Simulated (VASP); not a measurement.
Records of electronic-structure calculations.

### A slab model of 1T-SnS2 monolayer

The cell holds 3 atoms: 2 S and 1 Sn. Its edges and angles: a = 3.663 Å, b = 3.663 Å, c = 19.815 Å, α = 90.0°, β = 90.0°, γ = 120.0°. Vacuum lies along c.

```yaml
method: r2SCAN; plane waves and PAW (S, Sn) (and 1 further level or step)
program: VASP 6.6.1
settings_of_one_run: PAW datasets (S, Sn), PAW release PBE 64, 12×12×1 k-mesh, ENCUT 400 eV, ISMEAR -1, SIGMA 0.05 eV
notes: Values taken over the cell’s volume include its vacuum. Semilocal band edges put the ionisation potential too low and the gap too small.
ionisation_potential_of_the_clean_slab: 7.11 eV
polarisability_per_area_of_the_slab_or_monolayer: 0.372 Å
```

The ionisation potential is 7.11 eV at both faces. The atom that ends on top (S) moved outwards by 0.56 Å, counted from the mean of all atoms.

Measured cost of this study's runs, whether or not they are used above (VASP, r2SCAN, SnS2, 3 atoms, k-mesh 12×12×1), all on 2 MPI ranks of Intel Xeon 6975P-C (Granite Rapids), shared host:

| run | cutoff | runs | wall time |
| --- | --- | --- | --- |
| cell relaxation | 400 eV | 1 | 3.5 min |
| SCF, bands and DOS | 340 eV | 1 | 64 s |
| SCF | 340 eV | 2 | 27 to 29 s each |

[Lines on the potential files, build, host, timing and source positions are cut from VASP's logs without a mark.]

[Logs are printed without paths, hosts, clocks, repeated set-up lines and the standing remarks that a program may print on its own settings, such as how far it seeks lower states.]

[Hosts, paths, dates, database ids (printed as entryN), source tags and the programs' standing remarks are cut or masked in the printed files.]

[Runs that stopped without an error message from VASP are left out.]

[In band tables of VASP the shares of atoms and orbitals are scaled to a sum of 1 inside the atoms' spheres.]
